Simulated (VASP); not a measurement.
# Tl2Se (P-3m1) in VASP: single point with PBE

Aim: the single point of Tl2Se with PBE.

Everything below comes from runs of VASP 6.6.1. Logs are shortened: lines on timing, memory, paths and dates and some standing lists are left out, and cuts for length are marked.

### 1 The cell of the first run

The structure is trigonal, space group P-3m1 (No. 164). The conventional cell has a = 4.532 Å, b = 4.532 Å, c = 5.911 Å, α = 90.00°, β = 90.00°, γ = 120.00°. Within 4.1 Å of Se (site symmetry -3m) lie 6 Tl at 3.08 Å. Within 4.2 Å of Tl (site symmetry 3m) lie 3 Se at 3.08 Å and 6 Tl at 3.72 to 4.18 Å.

### 2 Single point, PBE

INCAR

```
SYSTEM = Tl2Se
  ALGO = Normal
  EDIFF = 1E-6
  ENCUT = 500
  GGA = PE
  GGA_COMPAT = .False.
  ISIF = 2
  ISMEAR = 0
  LASPH = .True.
  LCHARG = .False.
  LREAL = .False.
  LWAVE = .False.
  NBANDS = 23
  NELM = 120
  PREC = Accurate
  SIGMA = 0.01
```

KPOINTS

```
k-points
0
Gamma
  5 5 3
  0 0 0
```

POSCAR

```
Tl2Se
1.0
    4.5323946593      0.0000000000      0.0000000000
   -2.2661973297      3.9251689150      0.0000000000
    0.0000000000      0.0000000000      5.9105439730
Se Tl
1 2
Direct
    0.0000000000      0.0000000000      0.0000000000
    0.3333333333      0.6666666667      0.2760087700
    0.6666666667      0.3333333333      0.7239912300
```

Potentials or basis: VASP PAW PBE potentials, release 64 (Se, Tl_d).

Launch:

```
> cat potpaw_PBE.64/Se/POTCAR potpaw_PBE.64/Tl_d/POTCAR > POTCAR
> mpirun -np 1 vasp_std > vasp.out
```

OUTCAR:

```text
SYSTEM = Tl2Se
   EDIFF = 1E-6
   ENCUT = 500
   GGA = PE
   ISIF = 2
   ISMEAR = 0
   LASPH = .True.
   LREAL = .False.
   NELM = 120
   PREC = Accurate

 ion  position               nearest neighbor table
   1  0.000  0.000  0.000-   2 3.08   3 3.08   3 3.08   2 3.08   3 3.08   2 3.08
   2  0.333  0.667  0.276-   1 3.08   1 3.08   1 3.08   3 3.72   3 3.72   3 3.72
   3  0.667  0.333  0.724-   1 3.08   1 3.08   1 3.08   2 3.72   2 3.72   2 3.72

  LATTYP: Found a hexagonal cell.
 ALAT       =     4.5323946593
 C/A-ratio  =     1.3040664852

  Lattice vectors:

 A1 = (   4.5323946593,   0.0000000000,   0.0000000000)
 A2 = (  -2.2661973297,   3.9251689150,   0.0000000000)
 A3 = (   0.0000000000,   0.0000000000,   5.9105439730)

Analysis of symmetry for initial positions (statically):
=====================================================================
 Subroutine PRICEL returns:
 Original cell was already a primitive cell.

 Routine SETGRP: Setting up the symmetry group for a
 hexagonal supercell.

 Subroutine GETGRP returns: Found 12 space group operations
 (whereof 12 operations were pure point group operations)
 out of a pool of 24 trial point group operations.

The static configuration has the point symmetry D_3d.

Analysis of symmetry for dynamics (positions and initial velocities):
=====================================================================
 Subroutine PRICEL returns:
 Original cell was already a primitive cell.

 Routine SETGRP: Setting up the symmetry group for a
 hexagonal supercell.

 Subroutine GETGRP returns: Found 12 space group operations
 (whereof 12 operations were pure point group operations)
 out of a pool of 24 trial point group operations.

The dynamic configuration has the point symmetry D_3d.

 Subroutine INISYM returns: Found 12 space group operations
 (whereof 12 operations are pure point group operations),
 and found     1 'primitive' translations

----------------------------------------------------------------------------------------

                                     Primitive cell

  volume of cell :     105.1510

  direct lattice vectors                    reciprocal lattice vectors
     4.532394659  0.000000000  0.000000000     0.220633920  0.127383053  0.000000000
    -2.266197330  3.925168915  0.000000000     0.000000000  0.254766106  0.000000000
     0.000000000  0.000000000  5.910543973     0.000000000  0.000000000  0.169189165

  length of vectors
     4.532394659  4.532394659  5.910543973     0.254766106  0.254766106  0.169189165

  position of ions in fractional coordinates (direct lattice)
     0.000000000  0.000000000  0.000000000
     0.333333333  0.666666667  0.276008770
     0.666666667  0.333333333  0.723991230

  ion indices of the primitive-cell ions
   primitive index   ion index
                 1           1
                 2           2
                 3           3

----------------------------------------------------------------------------------------

 KPOINTS: k-points

Automatic generation of k-mesh.
 Grid dimensions read from file:
 generate k-points for:    5    5    3

 Generating k-lattice:

  Cartesian coordinates                     Fractional coordinates (reciprocal lattice)
     0.044126784  0.025476611  0.000000000     0.200000000  0.000000000  0.000000000
     0.000000000  0.050953221  0.000000000     0.000000000  0.200000000  0.000000000
     0.000000000  0.000000000  0.056396388     0.000000000  0.000000000  0.333333333

  Length of vectors
     0.050953221  0.050953221  0.056396388

  Shift w.r.t. Gamma in fractional coordinates (k-lattice)
     0.000000000  0.000000000  0.000000000

 Subroutine IBZKPT returns following result:
 ===========================================

 Found     12 irreducible k-points:

 Following reciprocal coordinates:
            Coordinates               Weight
  0.000000  0.000000  0.000000      1.000000
  0.200000  0.000000  0.000000      6.000000
  0.400000  0.000000  0.000000      6.000000
  0.200000  0.200000  0.000000      6.000000
  0.400000  0.200000  0.000000      6.000000
  0.000000  0.000000  0.333333      2.000000
  0.200000  0.000000  0.333333      6.000000
  0.000000  0.200000  0.333333      6.000000
  0.400000  0.000000  0.333333      6.000000
  0.000000  0.400000  0.333333      6.000000
  0.200000  0.200000  0.333333     12.000000
  0.400000  0.200000  0.333333     12.000000
   k-points           NKPTS =     12   k-points in BZ     NKDIM =     12   number of bands    NBANDS=     23
   number of dos      NEDOS =    301   number of ions     NIONS =      3
   total plane-waves  NPLWV =  62208
   dimension x,y,z NGX =    36 NGY =   36 NGZ =   48
   dimension x,y,z NGXF=    72 NGYF=   72 NGZF=   96
   ions per type =               1   2
   NGX,Y,Z   is equivalent  to a cutoff of  13.20, 13.20, 13.50 a.u.
   NGXF,Y,Z  is equivalent  to a cutoff of  26.41, 26.41, 27.00 a.u.
 SYSTEM =  Tl2Se
   PREC   = accura    normal or accurate (medium, high low for compatibility)
   ISTART =      0    job   : 0-new  1-cont  2-samecut
   ICHARG =      2    charge: 1-file 2-atom 10-const
   ISPIN  =      1    spin polarized calculation?
   LNONCOLLINEAR =      F non collinear calculations
   LSORBIT =      F    spin-orbit coupling
   LASPH  =      T    aspherical Exc in radial PAW
   ENCUT  =  500.0 eV  36.75 Ry    6.06 a.u.   8.26  8.26 10.78*2*pi/ulx,y,z
   NELM   =    120;   NELMIN=  2; NELMDL= -5     # of ELM steps
   EDIFF  = 0.1E-05   stopping-criterion for ELM
   LREAL  =      F    real-space projection
   EDIFFG = 0.1E-04   stopping-criterion for IOM
   NSW    =      0    number of steps for IOM
   IBRION =     -1    ionic relax: 0-MD 1-quasi-New 2-CG
   NFREE  =      0    steps in history (QN), initial steepest desc. (CG)
   ISIF   =      2    stress and relaxation
   ISYM   =      2    0-nonsym 1-usesym 2-fastsym
   POTIM  = 0.5000    time-step for ionic-motion
   TEBEG  =    0.0;   TEEND  =   0.0 temperature during run
   PSTRESS=    0.0 pullay stress
   NELECT =      32.0000    total number of electrons
   NUPDOWN=      -1.0000    fix difference up-down
   EMIN   =  10.00;   EMAX   =-10.00  energy-range for DOS
   EFERMI =   0.00;   METHOD = LEGACY
   ISMEAR =     0;   SIGMA  =   0.01  broadening in eV -4-tet -1-fermi 0-gaus
   EFERMI_NEDOS =   21; number of points for ismear=-14 and -15
   IALGO  =     38    algorithm
   IMIX   =      4    mixing-type and parameters
     AMIX     =   0.40;   BMIX     =  1.00
     AMIX_MAG =   1.60;   BMIX_MAG =  1.00
  volume/ion in A,a.u.               =      35.05       236.53
  Fermi-wavevector in a.u.,A,eV,Ry     =   1.101168  2.080906 16.498035  1.212571
  Thomas-Fermi vector in A             =   2.237591
   LORBIT       =      0    0 simple, 1 ext, 2 COOP (PROOUT), +10 PAW based schemes
   GGA     = PE    functional components
   LHFCALC =     F    Hartree Fock is set to
   AEXX    =    0.0000 exact exchange contribution
   IVDW    =     0    specifies the selected vdW correction
   LEPSILON=     F    determine dielectric tensor
   LRPA    =     F    only Hartree local field effects (RPA)
 non-spin polarized calculation
 Gauss-broadening in eV      SIGMA  =   0.01
  energy-cutoff  :      500.00
  volume of cell :      105.15
 maximum number of plane-waves:      2691
 NGX is ok and might be reduce to    36
   NGX = 17   NGY = 17   NGZ = 21

 number of electron      32.0000005 magnetization

 Free energy of the ion-electron system (eV)
  ---------------------------------------------------
  ext. energy  EPLUGINS =         0.00000000
  ---------------------------------------------------
  free energy    TOTEN  =        -9.07847120 eV

  energy without entropy =       -9.07847120  energy(sigma->0) =       -9.07847120

 E-fermi :   3.9517     XC(G=0):  -8.5756

 val. band max:        3.9019277259   @ k =   0.0000   0.0000   0.0000
 cond. band min:       4.1063509226   @ k =   0.0000   0.0000   0.0000
 fundamental gap:      0.2044231967
 Fermi energy:         3.9517181517

 k-point     1 :       0.0000    0.0000    0.0000
  band No.  band energies     occupation
      1      -9.1135      2.00000
      2      -7.7865      2.00000
      3      -7.7865      2.00000
      4      -7.7642      2.00000
      5      -7.7220      2.00000
      6      -7.7220      2.00000
[... 15 lines left out ...]
     22       9.9467      0.00000
     23      10.3902      0.00000

 k-point     2 :       0.2000    0.0000    0.0000
  band No.  band energies     occupation
      1      -9.0722      2.00000
      2      -7.8037      2.00000
      3      -7.7781      2.00000
      4      -7.7534      2.00000
      5      -7.7106      2.00000
      6      -7.6967      2.00000
[... 15 lines left out ...]
     22       8.8840      0.00000
     23       9.9693      0.00000

 k-point     3 :       0.4000    0.0000    0.0000
  band No.  band energies     occupation
      1      -9.0341      2.00000
      2      -7.8287      2.00000
      3      -7.7669      2.00000
      4      -7.7290      2.00000
      5      -7.6706      2.00000
      6      -7.6648      2.00000
[... 15 lines left out ...]
     22       9.0017      0.00000
     23       9.2637      0.00000

 k-point     4 :       0.2000    0.2000    0.0000
  band No.  band energies     occupation
      1      -9.0413      2.00000
      2      -7.7922      2.00000
      3      -7.7677      2.00000
      4      -7.7387      2.00000
      5      -7.7019      2.00000
      6      -7.6705      2.00000
[... 15 lines left out ...]
     22       9.4895      0.00000
     23      10.5602      0.00000

 k-point     5 :       0.4000    0.2000    0.0000
  band No.  band energies     occupation
      1      -9.0355      2.00000
      2      -7.7894      2.00000
      3      -7.7428      2.00000
      4      -7.7225      2.00000
      5      -7.7069      2.00000
      6      -7.6838      2.00000
[... 15 lines left out ...]
     22       9.8432      0.00000
     23      10.7405      0.00000

 k-point     6 :       0.0000    0.0000    0.3333
  band No.  band energies     occupation
      1      -9.0834      2.00000
      2      -7.8149      2.00000
      3      -7.8149      2.00000
      4      -7.7382      2.00000
      5      -7.7264      2.00000
      6      -7.7264      2.00000
[... 15 lines left out ...]
     22       8.4096      0.00000
     23      10.2517      0.00000

 k-point     7 :       0.2000    0.0000    0.3333
  band No.  band energies     occupation
      1      -9.0612      2.00000
      2      -7.8172      2.00000
      3      -7.7678      2.00000
      4      -7.7461      2.00000
      5      -7.7058      2.00000
      6      -7.6994      2.00000
[... 15 lines left out ...]
     22       9.3947      0.00000
     23       9.6175      0.00000

 k-point     8 :       0.0000    0.2000    0.3333
  band No.  band energies     occupation
      1      -9.0697      2.00000
      2      -7.7833      2.00000
      3      -7.7508      2.00000
      4      -7.7263      2.00000
      5      -7.7143      2.00000
      6      -7.6966      2.00000
[... 15 lines left out ...]
     22       9.6415      0.00000
     23      11.1768      0.00000

 k-point     9 :       0.4000    0.0000    0.3333
  band No.  band energies     occupation
      1      -9.0333      2.00000
      2      -7.7975      2.00000
      3      -7.7892      2.00000
      4      -7.7540      2.00000
      5      -7.6739      2.00000
      6      -7.6568      2.00000
[... 15 lines left out ...]
     22       9.2715      0.00000
     23       9.5209      0.00000

 k-point    10 :       0.0000    0.4000    0.3333
  band No.  band energies     occupation
      1      -9.0465      2.00000
      2      -7.7756      2.00000
      3      -7.7581      2.00000
      4      -7.7320      2.00000
      5      -7.6820      2.00000
      6      -7.6773      2.00000
[... 15 lines left out ...]
     22       9.9266      0.00000
     23      10.0879      0.00000

 k-point    11 :       0.2000    0.2000    0.3333
  band No.  band energies     occupation
      1      -9.0424      2.00000
      2      -7.7815      2.00000
      3      -7.7600      2.00000
      4      -7.7384      2.00000
      5      -7.7127      2.00000
      6      -7.6812      2.00000
[... 15 lines left out ...]
     22       9.5243      0.00000
     23      11.1121      0.00000

 k-point    12 :       0.4000    0.2000    0.3333
  band No.  band energies     occupation
      1      -9.0274      2.00000
      2      -7.7801      2.00000
      3      -7.7691      2.00000
      4      -7.7351      2.00000
      5      -7.7039      2.00000
      6      -7.6740      2.00000
[... 15 lines left out ...]
     22       9.3450      0.00000
     23      10.7472      0.00000

------------------------ aborting loop because EDIFF is reached ----------------------------------------

  FORCE on cell =-STRESS in cart. coord.  units (eV):
  Direction    XX          YY          ZZ          XY          YZ          ZX
  --------------------------------------------------------------------------------------
  -------------------------------------------------------------------------------------
  Total       -0.0163568     -0.0163568     -0.0173966      0.0000000      0.0000000     -0.0000000
  in kB       -0.2492265     -0.2492265     -0.2650701      0.0000000      0.0000000     -0.0000000
  external PRESSURE =      -0.2545077 kB  Pullay stress =       0.0000000 kB

 VOLUME and BASIS-vectors are now :
 -----------------------------------------------------------------------------
  energy-cutoff  :      500.00
  volume of cell :      105.15
      direct lattice vectors                 reciprocal lattice vectors
     4.532394659  0.000000000  0.000000000     0.220633920  0.127383053  0.000000000
    -2.266197330  3.925168915  0.000000000     0.000000000  0.254766106  0.000000000
     0.000000000  0.000000000  5.910543973     0.000000000  0.000000000  0.169189165

 POSITION                                       TOTAL-FORCE (eV/Angst)
 -----------------------------------------------------------------------------------
      0.00000      0.00000      0.00000        -0.000000      0.000000      0.000000
     -0.00000      2.61678      1.63136        -0.000000      0.000000     -0.000111
      2.26620      1.30839      4.27918         0.000000     -0.000000      0.000111
 -----------------------------------------------------------------------------------
    total drift:                               -0.000000      0.000000     -0.000000

  FREE ENERGIE OF THE ION-ELECTRON SYSTEM (eV)
  ---------------------------------------------------
  free  energy   TOTEN  =        -9.0784712045 eV

  energy  without entropy=       -9.0784712045  energy(sigma->0) =       -9.07847120
```

Run time: 36 s. Hardware: 1 thread of Intel Xeon (Emerald Rapids), shared host; peak memory 0.24 GiB.

Results:

```yaml
Free_energy: -9.0785 eV
Pressure: 0.0 GPa
Band_gap_on_the_k_mesh: 0.20 eV
```

Caveat: spin-orbit coupling is left out, which moves the levels of the heavy elements.
